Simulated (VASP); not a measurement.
# EuMg in VASP: a series of runs

Runs on EuMg. Level: PBEsol. Tasks: single point.

All numbers are computed with VASP 6.6.1; they aren't measurements. Logs are shortened: lines on timing, memory, paths and dates and some standing lists are left out, and cuts for length are marked.

### 1 The cell of the first run

The structure is cubic, space group Pm-3m (No. 221). The conventional cell has a = 3.960 Å, b = 3.960 Å, c = 3.960 Å, α = 90.00°, β = 90.00°, γ = 90.00°. Eu (site symmetry m-3m) has 8 Mg at 3.43 Å and 6 Eu at 3.96 Å within 4.5 Å. Mg (site symmetry m-3m) has 8 Eu at 3.43 Å and 6 Mg at 3.96 Å within 4.5 Å.

### 2 Single point, PBEsol, collinear spin, ferromagnetic start (31.05 Å³/atom)

The input, INCAR:

```
SYSTEM = EuMg
ALGO = Normal
EDIFF = 1E-7
ENCUT = 520
GGA = PS
ISIF = 2
ISMEAR = 0
ISPIN = 2
LASPH = .True.
LCHARG = .False.
LMAXMIX = 6
LORBIT = 11
LREAL = .False.
LWAVE = .False.
MAGMOM = 7.56 0
NBANDS = 20
NELM = 150
PREC = Accurate
SIGMA = 0.05
```

The input, KPOINTS:

```
k-points
0
Gamma
  8 8 8
  0 0 0
```

The input, POSCAR:

```
EuMg
1.0
    3.9601971823      0.0000000000      0.0000000000
    0.0000000000      3.9601971823      0.0000000000
    0.0000000000      0.0000000000      3.9601971823
Eu Mg
1 1
Direct
    0.0000000000      0.0000000000      0.0000000000
    0.5000000000      0.5000000000      0.5000000000
```

Potentials or basis: VASP PAW PBE potentials, release 64 (Eu, Mg).

On the command line:

```console
$ cat potpaw_PBE.64/Eu/POTCAR potpaw_PBE.64/Mg/POTCAR > POTCAR
$ mpirun -np 1 vasp_std > vasp.out
```

OUTCAR:

```text
SYSTEM = EuMg
   EDIFF = 1E-7
   ENCUT = 520
   GGA = PS
   ISIF = 2
   ISMEAR = 0
   ISPIN = 2
   LASPH = .True.
   LORBIT = 11
   LREAL = .False.
   NELM = 150
   PREC = Accurate

 ion  position               nearest neighbor table
   1  0.000  0.000  0.000-   2 3.43   2 3.43   2 3.43   2 3.43   2 3.43   2 3.43   2 3.43   2 3.43

   2  0.500  0.500  0.500-   1 3.43   1 3.43   1 3.43   1 3.43   1 3.43   1 3.43   1 3.43   1 3.43

  LATTYP: Found a simple cubic cell.
 ALAT       =     3.9601971823

  Lattice vectors:

 A1 = (   3.9601971823,   0.0000000000,   0.0000000000)
 A2 = (   0.0000000000,   3.9601971823,   0.0000000000)
 A3 = (   0.0000000000,   0.0000000000,   3.9601971823)

Analysis of symmetry for initial positions (statically):
=====================================================================
 Subroutine PRICEL returns:
 Original cell was already a primitive cell.

 Routine SETGRP: Setting up the symmetry group for a
 simple cubic supercell.

 Subroutine GETGRP returns: Found 48 space group operations
 (whereof 48 operations were pure point group operations)
 out of a pool of 48 trial point group operations.

The static configuration has the point symmetry O_h .

Analysis of symmetry for dynamics (positions and initial velocities):
=====================================================================
 Subroutine PRICEL returns:
 Original cell was already a primitive cell.

 Routine SETGRP: Setting up the symmetry group for a
 simple cubic supercell.

 Subroutine GETGRP returns: Found 48 space group operations
 (whereof 48 operations were pure point group operations)
 out of a pool of 48 trial point group operations.

The dynamic configuration has the point symmetry O_h .

Analysis of structural, dynamic, and magnetic symmetry:
=====================================================================
 Subroutine PRICEL returns:
 Original cell was already a primitive cell.

 Routine SETGRP: Setting up the symmetry group for a
 simple cubic supercell.

 Subroutine GETGRP returns: Found 48 space group operations
 (whereof 48 operations were pure point group operations)
 out of a pool of 48 trial point group operations.

The overall configuration has the point symmetry O_h .

 Subroutine INISYM returns: Found 48 space group operations
 (whereof 48 operations are pure point group operations),
 and found     1 'primitive' translations

----------------------------------------------------------------------------------------

                                     Primitive cell

  volume of cell :      62.1084

  direct lattice vectors                    reciprocal lattice vectors
     3.960197182  0.000000000  0.000000000     0.252512679  0.000000000  0.000000000
     0.000000000  3.960197182  0.000000000     0.000000000  0.252512679  0.000000000
     0.000000000  0.000000000  3.960197182     0.000000000  0.000000000  0.252512679

  length of vectors
     3.960197182  3.960197182  3.960197182     0.252512679  0.252512679  0.252512679

  position of ions in fractional coordinates (direct lattice)
     0.000000000  0.000000000  0.000000000
     0.500000000  0.500000000  0.500000000

  ion indices of the primitive-cell ions
   primitive index   ion index
                 1           1
                 2           2

----------------------------------------------------------------------------------------

 KPOINTS: k-points

Automatic generation of k-mesh.
 Grid dimensions read from file:
 generate k-points for:    8    8    8

 Generating k-lattice:

  Cartesian coordinates                     Fractional coordinates (reciprocal lattice)
     0.031564085  0.000000000  0.000000000     0.125000000  0.000000000  0.000000000
     0.000000000  0.031564085  0.000000000     0.000000000  0.125000000  0.000000000
     0.000000000  0.000000000  0.031564085     0.000000000  0.000000000  0.125000000

  Length of vectors
     0.031564085  0.031564085  0.031564085

  Shift w.r.t. Gamma in fractional coordinates (k-lattice)
     0.000000000  0.000000000  0.000000000

 Subroutine IBZKPT returns following result:
 ===========================================

 Found     35 irreducible k-points:

 Following reciprocal coordinates:
            Coordinates               Weight
  0.000000  0.000000  0.000000      1.000000
  0.125000  0.000000  0.000000      6.000000
  0.250000  0.000000  0.000000      6.000000
  0.375000  0.000000  0.000000      6.000000
  0.500000  0.000000  0.000000      3.000000
  0.125000  0.125000  0.000000     12.000000
[... 16 lines left out ...]
  0.375000  0.375000  0.125000     24.000000
  0.500000  0.375000  0.125000     24.000000
 [... further k-points ...]
   k-points           NKPTS =     35   k-points in BZ     NKDIM =     35   number of bands    NBANDS=     20
   number of dos      NEDOS =    301   number of ions     NIONS =      2
   total plane-waves  NPLWV =  27000
   dimension x,y,z NGX =    30 NGY =   30 NGZ =   30
   dimension x,y,z NGXF=    60 NGYF=   60 NGZF=   60
   ions per type =               1   1
   NGX,Y,Z   is equivalent  to a cutoff of  12.59, 12.59, 12.59 a.u.
   NGXF,Y,Z  is equivalent  to a cutoff of  25.19, 25.19, 25.19 a.u.
 SYSTEM =  EuMg
   PREC   = accura    normal or accurate (medium, high low for compatibility)
   ISTART =      0    job   : 0-new  1-cont  2-samecut
   ICHARG =      2    charge: 1-file 2-atom 10-const
   ISPIN  =      2    spin polarized calculation?
   LNONCOLLINEAR =      F non collinear calculations
   LSORBIT =      F    spin-orbit coupling
   LASPH  =      T    aspherical Exc in radial PAW
   ENCUT  =  520.0 eV  38.22 Ry    6.18 a.u.   7.36  7.36  7.36*2*pi/ulx,y,z
   NELM   =    150;   NELMIN=  2; NELMDL= -5     # of ELM steps
   EDIFF  = 0.1E-06   stopping-criterion for ELM
   LREAL  =      F    real-space projection
   EDIFFG = 0.1E-05   stopping-criterion for IOM
   NSW    =      0    number of steps for IOM
   IBRION =     -1    ionic relax: 0-MD 1-quasi-New 2-CG
   NFREE  =      0    steps in history (QN), initial steepest desc. (CG)
   ISIF   =      2    stress and relaxation
   ISYM   =      2    0-nonsym 1-usesym 2-fastsym
   POTIM  = 0.5000    time-step for ionic-motion
   TEBEG  =    0.0;   TEEND  =   0.0 temperature during run
   PSTRESS=    0.0 pullay stress
   NELECT =      19.0000    total number of electrons
   NUPDOWN=      -1.0000    fix difference up-down
   EMIN   =  10.00;   EMAX   =-10.00  energy-range for DOS
   EFERMI =   0.00;   METHOD = LEGACY
   ISMEAR =     0;   SIGMA  =   0.05  broadening in eV -4-tet -1-fermi 0-gaus
   EFERMI_NEDOS =   21; number of points for ismear=-14 and -15
   IALGO  =     38    algorithm
   IMIX   =      4    mixing-type and parameters
     AMIX     =   0.40;   BMIX     =  1.00
     AMIX_MAG =   1.60;   BMIX_MAG =  1.00
  volume/ion in A,a.u.               =      31.05       209.56
  Fermi-wavevector in a.u.,A,eV,Ry     =   1.103086  2.084530 16.555540  1.216798
  Thomas-Fermi vector in A             =   2.239538
   LORBIT       =     11    0 simple, 1 ext, 2 COOP (PROOUT), +10 PAW based schemes
   GGA     = PS    functional components
   LHFCALC =     F    Hartree Fock is set to
   AEXX    =    0.0000 exact exchange contribution
   IVDW    =     0    specifies the selected vdW correction
   LEPSILON=     F    determine dielectric tensor
   LRPA    =     F    only Hartree local field effects (RPA)
 spin polarized calculation
 Gauss-broadening in eV      SIGMA  =   0.05
  energy-cutoff  :      520.00
  volume of cell :       62.11
 maximum number of plane-waves:      1743
 NGX is ok and might be reduce to    30
   NGX = 15   NGY = 15   NGZ = 15

 number of electron      18.9999995 magnetization       7.2229791

 Free energy of the ion-electron system (eV)
  ---------------------------------------------------
  ext. energy  EPLUGINS =         0.00000000
  ---------------------------------------------------
  free energy    TOTEN  =       -13.60765464 eV

  energy without entropy =      -13.60539143  energy(sigma->0) =      -13.60652303

 E-fermi :   2.2239     XC(G=0):  -8.9930

 val. band max:        2.2206436960   @ k =   0.2500   0.0000   0.0000
 cond. band min:       2.2363912707   @ k =   0.1250   0.0000   0.0000
 fundamental gap:      0.0157475747
 Fermi energy:         2.2239107258

 spin component 1

 k-point     1 :       0.0000    0.0000    0.0000
  band No.  band energies     occupation
      1     -39.2071      1.00000
      2     -17.8826      1.00000
      3     -17.8826      1.00000
      4     -17.8826      1.00000
      5      -3.1730      1.00000
      6       1.8680      1.00000
[... 12 lines left out ...]
     19       6.6315      0.00000
     20       6.6315      0.00000
[... 507 lines left out ...]
 k-point    24 :       0.5000    0.3750    0.1250
  band No.  band energies     occupation
      1     -39.1889      1.00000
      2     -18.0750      1.00000
      3     -18.0404      1.00000
      4     -17.8769      1.00000
      5      -0.2653      1.00000
      6       1.1648      1.00000
[... 12 lines left out ...]
     19       7.6034      0.00000
     20       8.0823      0.00000

 [... further k-points ...]

 spin component 2

 k-point     1 :       0.0000    0.0000    0.0000
  band No.  band energies     occupation
      1     -36.1342      1.00000
      2     -15.6037      1.00000
      3     -15.6037      1.00000
      4     -15.6037      1.00000
      5      -2.7685      1.00000
      6       2.9027      0.00000
[... 12 lines left out ...]
     19       7.7416      0.00000
     20       7.7416      0.00000
[... 507 lines left out ...]
 k-point    24 :       0.5000    0.3750    0.1250
  band No.  band energies     occupation
      1     -36.1103      1.00000
      2     -15.8466      1.00000
      3     -15.8023      1.00000
      4     -15.5942      1.00000
      5       0.0846      1.00000
      6       1.7819      1.00000
[... 12 lines left out ...]
     19       8.8891      0.00000
     20       9.1811      0.00000

 [... further k-points ...]

------------------------ aborting loop because EDIFF is reached ----------------------------------------

  FORCE on cell =-STRESS in cart. coord.  units (eV):
  Direction    XX          YY          ZZ          XY          YZ          ZX
  --------------------------------------------------------------------------------------
  -------------------------------------------------------------------------------------
  Total       -0.2688271     -0.2688271     -0.2688271     -0.0000000      0.0000000     -0.0000000
  in kB       -6.9347887     -6.9347887     -6.9347887     -0.0000000      0.0000000     -0.0000000
  external PRESSURE =      -6.9347887 kB  Pullay stress =       0.0000000 kB

 VOLUME and BASIS-vectors are now :
 -----------------------------------------------------------------------------
  energy-cutoff  :      520.00
  volume of cell :       62.11
      direct lattice vectors                 reciprocal lattice vectors
     3.960197182  0.000000000  0.000000000     0.252512679  0.000000000  0.000000000
     0.000000000  3.960197182  0.000000000     0.000000000  0.252512679  0.000000000
     0.000000000  0.000000000  3.960197182     0.000000000  0.000000000  0.252512679

 POSITION                                       TOTAL-FORCE (eV/Angst)
 -----------------------------------------------------------------------------------
      0.00000      0.00000      0.00000         0.000000      0.000000      0.000000
      1.98010      1.98010      1.98010         0.000000      0.000000      0.000000
 -----------------------------------------------------------------------------------
    total drift:                               -0.000000     -0.000000     -0.000000

  FREE ENERGIE OF THE ION-ELECTRON SYSTEM (eV)
  ---------------------------------------------------
  free  energy   TOTEN  =       -13.6076546392 eV

  energy  without entropy=      -13.6053914264  energy(sigma->0) =      -13.60652303

 total charge

# of ion       s       p       d       f       tot
--------------------------------------------------
    1        2.066   5.690   0.344   6.609  14.707
    2        0.243   0.111   0.007   0.000   0.361
--------------------------------------------------
tot          2.308   5.801   0.350   6.609  15.068

 magnetization (x)

# of ion       s       p       d       f       tot
--------------------------------------------------
    1       -0.001  -0.089   0.115   6.601   6.626
    2       -0.007   0.010   0.002   0.000   0.006
--------------------------------------------------
tot         -0.008  -0.080   0.117   6.601   6.631
```

Wall time 2.9 min (1 thread of Oxide Virtual Turin-like, shared host); peak memory 0.22 GiB.

What came out:

| Property | Result |
| --- | --- |
| Free energy | -13.6077 eV |
| Pressure | -0.7 GPa |
| Net moment | 7.22 μB per cell |
| Site moments | Eu +6.63; Mg +0.01 μB |
| Valence electrons inside the program's atomic spheres | Eu 14.71; Mg 0.36 |

Caveat: the PAW data sets were made with another functional, which shifts forces and pressure a little; spin-orbit coupling is left out, which moves the levels of the heavy elements; semilocal functionals describe open f shells poorly, which spoils levels, moments and volumes.

### 3 Single point, PBEsol, collinear spin, ferromagnetic start (31.66 Å³/atom)

This run uses another cell than the first one, of 31.66 Å³/atom.

The input, INCAR:

```
ALGO = Normal
EDIFF = 1E-6
ENCUT = 520
GGA = PS
ISIF = 2
ISMEAR = 0
ISPIN = 2
LASPH = True
LCHARG = True
LELF = True
LMAXMIX = 6
LORBIT = 11
LREAL = False
LVHAR = True
LWAVE = False
MAGMOM = 7.56 0
NBANDS = 20
NELM = 150
PREC = Accurate
SIGMA = 0.05
```

The input, KPOINTS:

```
k-points
0
Gamma
  8 8 8
```

The input, POSCAR:

```
EuMg
1.0
    3.9859134690      0.0000000000      0.0000000000
    0.0000000000      3.9859134690      0.0000000000
    0.0000000000      0.0000000000      3.9859134690
Eu Mg
1 1
Direct
    0.0000000000      0.0000000000      0.0000000000
    0.5000000000      0.5000000000      0.5000000000
```

Potentials or basis: VASP PAW PBE potentials, release 64 (Eu, Mg).

On the command line:

```console
$ cat potpaw_PBE.64/Eu/POTCAR potpaw_PBE.64/Mg/POTCAR > POTCAR
$ mpirun -np 1 vasp_std > vasp.out
```

Run time: 2.3 min. Hardware: 1 thread of Oxide Virtual Turin-like, shared host; peak memory 0.22 GiB.

Results (log left out):

| Item | Value |
| --- | --- |
| Free energy | -13.6010 eV |
| Pressure | -1.1 GPa |
| Net moment | 7.21 μB per cell |
| Site moments | Eu +6.63; Mg +0.01 μB |
| Valence electrons inside the program's atomic spheres | Eu 14.70; Mg 0.36 |

Levels at points of the mesh, in eV from the Fermi level:
Spin up:
```tsv
k point	band 9	band 10	band 11	band 12	band 13	band 14	band 15	band 16	band 17	band 18
(0.00, 0.00, 0.00)	-0.33	-0.33	-0.33	-0.31	-0.08	-0.08	3.88	3.88	3.88	4.32
(0.50, 0.00, 0.00)	-0.34	-0.34	-0.34	-0.26	-0.26	0.71	1.62	1.62	4.22	5.16
(0.50, 0.50, 0.00)	-0.37	-0.37	-0.34	-0.27	-0.26	0.26	0.26	2.32	2.32	5.30
(0.50, 0.50, 0.50)	-0.36	-0.36	-0.36	-0.27	-0.27	-0.27	1.48	3.48	3.48	3.48
```
Spin down:
```csv
k point,band 2,band 3,band 4,band 5,band 6,band 7,band 8,band 9,band 10,band 11
"(0.00, 0.00, 0.00)",-17.86,-17.86,-17.86,-4.96,0.69,0.69,3.67,3.67,3.67,4.24
"(0.50, 0.00, 0.00)",-18.13,-17.83,-17.83,-2.33,-2.28,1.63,2.30,2.30,3.65,4.14
"(0.50, 0.50, 0.00)",-18.09,-18.09,-17.81,-2.24,0.41,0.45,0.45,3.17,3.17,4.06
"(0.50, 0.50, 0.50)",-18.05,-18.05,-18.05,-0.70,-0.70,-0.70,0.96,3.81,3.81,3.81
```

Caveat: the PAW data sets were made with another functional, which shifts forces and pressure a little; spin-orbit coupling is left out, which moves the levels of the heavy elements; semilocal functionals describe open f shells poorly, which spoils levels, moments and volumes. The state reached can hang on the start; a lower one may exist.

### 4 Single point, PBEsol, collinear spin, ferromagnetic start

This run uses another cell than the first one, of 30.44 Å³/atom.

The input, INCAR:

```
SYSTEM = EuMg
PREC     = Accurate       ! precision mode
ENCUT    = 520            ! plane-wave cutoff, eV
EDIFF    = 1E-7           ! SCF threshold, eV
ISMEAR   = 0              ! smearing method
SIGMA    = 0.05           ! smearing width, eV
LREAL    = .False.        ! projectors in reciprocal space
LASPH    = .True.         ! aspherical terms in the spheres
NELM     = 150            ! most SCF steps
ALGO     = Normal         ! electronic algorithm
ISIF     = 2              ! what is computed and relaxed
LWAVE    = .False.        ! write WAVECAR
LCHARG   = .False.        ! write CHGCAR
ISPIN    = 2              ! spin polarisation
MAGMOM   = 7.56 0         ! initial moments
LORBIT   = 11             ! projections on sites
LMAXMIX  = 6              ! l up to which the mixer works
GGA      = PS             ! functional
NBANDS   = 20             ! bands
```

The input, KPOINTS:

```
regular mesh
0
Gamma
  8 8 8
  0 0 0
```

The input, POSCAR:

```
EuMg
1.0
    3.9341424992      0.0000000000      0.0000000000
    0.0000000000      3.9341424992     -0.0393414250
    0.0000000000     -0.0393414250      3.9341424992
Eu Mg
1 1
Direct
    0.0000000000      0.0000000000      0.0000000000
    0.5000000000      0.5000000000      0.5000000000
```

On the command line:

```console
$ cat potpaw_PBE.64/Eu/POTCAR potpaw_PBE.64/Mg/POTCAR > POTCAR
$ mpirun -np 1 vasp_std > vasp.out
```

Run time: 7.9 min. Hardware: 1 thread of Oxide Virtual Turin-like, shared host; peak memory 0.34 GiB.

Results (log left out):

```yaml
Free_energy: -13.6083 eV
Pressure: -0.2 GPa
Net_moment: 7.24 μB per cell
Site_moments: Eu +6.63; Mg +0.01 μB
Valence_electrons_inside_the_program's_atomic_spheres: Eu 14.71; Mg 0.36
```

Stress tensor (GPa, compression positive):
```
-0.20  0.00  0.00
 0.00 -0.21  0.63
 0.00  0.63 -0.21
```

Levels at points of the mesh, in eV from the Fermi level:
Spin up:
```csv
k point,band 10,band 11,band 12,band 13,band 14,band 15,band 16,band 17
"(0.00, 0.00, 0.00)",-0.33,-0.32,-0.30,-0.13,-0.13,3.96,3.99,4.05
"(0.50, 0.00, 0.00)",-0.33,-0.32,-0.25,-0.25,0.69,1.59,1.73,4.35
"(0.00, 0.50, 0.00)",-0.33,-0.33,-0.25,-0.25,0.68,1.65,1.66,4.36
"(0.50, 0.50, 0.00)",-0.36,-0.35,-0.25,-0.24,0.32,0.32,2.37,2.37
"(0.00, 0.50, 0.50)",-0.36,-0.35,-0.25,-0.24,0.26,0.39,2.37,2.38
"(0.50, 0.50, 0.50)",-0.35,-0.35,-0.25,-0.25,-0.25,1.64,3.54,3.65
```
Spin down:
```tsv
k point	band 3	band 4	band 5	band 6	band 7	band 8	band 9	band 10
(0.00, 0.00, 0.00)	-17.80	-17.79	-5.02	0.67	0.67	3.72	3.73	3.74
(0.50, 0.00, 0.00)	-17.77	-17.76	-2.29	-2.28	1.65	2.29	2.43	3.64
(0.00, 0.50, 0.00)	-17.77	-17.77	-2.29	-2.28	1.64	2.36	2.37	3.64
(0.50, 0.50, 0.00)	-18.05	-17.74	-2.27	0.45	0.54	0.54	3.23	3.23
(0.00, 0.50, 0.50)	-18.05	-17.74	-2.28	0.45	0.46	0.62	3.22	3.24
(0.50, 0.50, 0.50)	-18.01	-18.01	-0.78	-0.74	-0.70	1.08	3.86	3.92
```

Caveat: the PAW data sets were made with another functional, which shifts forces and pressure a little; spin-orbit coupling is left out, which moves the levels of the heavy elements; semilocal functionals describe open f shells poorly, which spoils levels, moments and volumes. The state reached can hang on the start; a lower one may exist.

### 5 Summary

| cell | gap on the mesh (eV) | pressure (GPa) | moment (μB) |
| --- | --- | --- | --- |
| a = 3.960 Å, 2 atoms | none | -0.7 | 7.22 |
| a = 3.986 Å, 2 atoms | none | -1.1 | 7.21 |
| a = 3.934 Å, angles 91.1, 90.0, 90.0°, 2 atoms | none | -0.2 | 7.24 |

Alike in all rows: task single point; level PBEsol; potentials or basis VASP PAW PBE potentials, release 64 (Eu, Mg); spin collinear, ferromagnetic start; k mesh 8 × 8 × 8; cutoff (eV) 520; smearing gaussian 0.05 eV.

Caveats: the PAW data sets were made with another functional, which shifts forces and pressure a little; spin-orbit coupling is left out, which moves the levels of the heavy elements; semilocal functionals describe open f shells poorly, which spoils levels, moments and volumes.

Absolute energies hang on the potentials; compare differences alone.

The gap in the log of VASP goes by the Fermi energy; the results here count the filled bands.